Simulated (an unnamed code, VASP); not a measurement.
# YbRu: VASP beside the unnamed code

File INCAR:

```
SYSTEM = YbRu
PREC = Accurate
ENCUT = 520
EDIFF = 1E-7
ISMEAR = -1
SIGMA = 0.05
LREAL = .False.
LASPH = .True.
NELM = 150
ALGO = Normal
ISIF = 2
LWAVE = .False.
LCHARG = .False.
ISPIN = 2
MAGMOM = 1 1
LORBIT = 11
LMAXMIX = 6
GGA = PE
NBANDS = 30
```

File KPOINTS:

```
Automatic mesh
0
Gamma
  6 6 6
  0 0 0
```

File POSCAR:

```
YbRu
1.0
    0.0000000000      2.7745200000      2.7745200000
    2.7745200000      0.0000000000      2.7745200000
    2.7745200000      2.7745200000      0.0000000000
Yb Ru
1 1
Direct
    0.5000000000      0.5000000000      0.5000000000
    0.0000000000      0.0000000000      0.0000000000
```

The input KPOINTS_OPT:

```
path GXWKGLUWLK,UX
15
line-mode
reciprocal
 0.0000000000  0.0000000000  0.0000000000  G
 0.5000000000  0.0000000000  0.5000000000  X

 0.5000000000  0.0000000000  0.5000000000  X
 0.5000000000  0.2500000000  0.7500000000  W

 0.5000000000  0.2500000000  0.7500000000  W
 0.3750000000  0.3750000000  0.7500000000  K

 0.3750000000  0.3750000000  0.7500000000  K
 0.0000000000  0.0000000000  0.0000000000  G

 0.0000000000  0.0000000000  0.0000000000  G
 0.5000000000  0.5000000000  0.5000000000  L

 0.5000000000  0.5000000000  0.5000000000  L
 0.6250000000  0.2500000000  0.6250000000  U

 0.6250000000  0.2500000000  0.6250000000  U
 0.5000000000  0.2500000000  0.7500000000  W

 0.5000000000  0.2500000000  0.7500000000  W
 0.5000000000  0.5000000000  0.5000000000  L

 0.5000000000  0.5000000000  0.5000000000  L
 0.3750000000  0.3750000000  0.7500000000  K

 0.6250000000  0.2500000000  0.6250000000  U
 0.5000000000  0.0000000000  0.5000000000  X
```

File input.yaml:

```yaml
crystal:
  lattice:
    - [0.0, 2.77452, 2.77452]
    - [2.77452, 0.0, 2.77452]
    - [2.77452, 2.77452, 0.0]
  atoms:
    - { symbol: Yb, position: [0.5, 0.5, 0.5], spin: 1.0 }
    - { symbol: Ru, position: [0.0, 0.0, 0.0], spin: 1.0 }
hamiltonian:
  xc: pbe
  pseudopotentials: { kind: paw }
magnetization:
  spin_polarized: true
kpoints:
  mp_grid: { grid: [6, 6, 6] }
  band_path:
    path:
      - [[0.0, 0.0, 0.0], [0.5, 0.0, 0.5], [0.5, 0.25, 0.75], [0.375, 0.375, 0.75], [0.0, 0.0, 0.0], [0.5, 0.5, 0.5], [0.625, 0.25, 0.625], [0.5, 0.25, 0.75], [0.5, 0.5, 0.5], [0.375, 0.375, 0.75]]
      - [[0.625, 0.25, 0.625], [0.5, 0.0, 0.5]]
    npoints: 14
scf:
  occupations: { method: fermi_dirac, width: 0.05 }
  n_extra_bands: 6
output:
  forces: true
  stress: true
  eigenvalues: true
  fatbands: true
```

The cell was built by a generator and needn't be a form met in nature.

Alike in both runs: task band structure; functional PBE; k mesh 6 × 6 × 6; occupations fermi-dirac, width 0.05 eV; collinear spin, ferromagnetic start.

```csv
,VASP,unnamed code
version,VASP 6.6.1,unnamed code
potentials or method,"VASP PAW PBE potentials, release 64 (Yb, Ru_pv)",unnamed-code PAW
plane-wave cutoff (eV),520,420
valence electrons in the cell,38,40
```

VASP gave:

```
gap on the k mesh at the Fermi level (eV)                     : none
pressure (GPa)                                                : 0.6
net moment per atom (μB)                                      : 0.47
size of the moment on the site where the two differ most (μB) : 0.71
```

**Question.** Which values does the unnamed code return?

**Answer.** gap on the k mesh at the Fermi level (eV): none; pressure (GPa): 0.6; net moment per atom (μB): 0.48; size of the moment on the site where the two differ most (μB): 0.68.

Site moments also hang on the region over which each program counts them. A gap of «none» marks a metal or a gap that the smearing closes. The two sets of potentials don't hold the same shells in valence.

Caveats: spin-orbit coupling is left out, which moves the levels of the heavy elements; without U or exact exchange the f levels are misplaced, which can close gaps and shift moments and volumes. The state reached can hang on the start; a lower one may exist.

Run times:

- unnamed code: 6.3 s of wall time on 2 threads of an Arm Neoverse V2, started by `dft run input.yaml --threads 2 --pin off --max-ram 5632MiB --backend cpu --events-out ev --progress --plain --runs-dir out`.

Each time is that of a single run on a shared host, so it is rough. A time includes anything else that the run computed. The unnamed code was a development build.
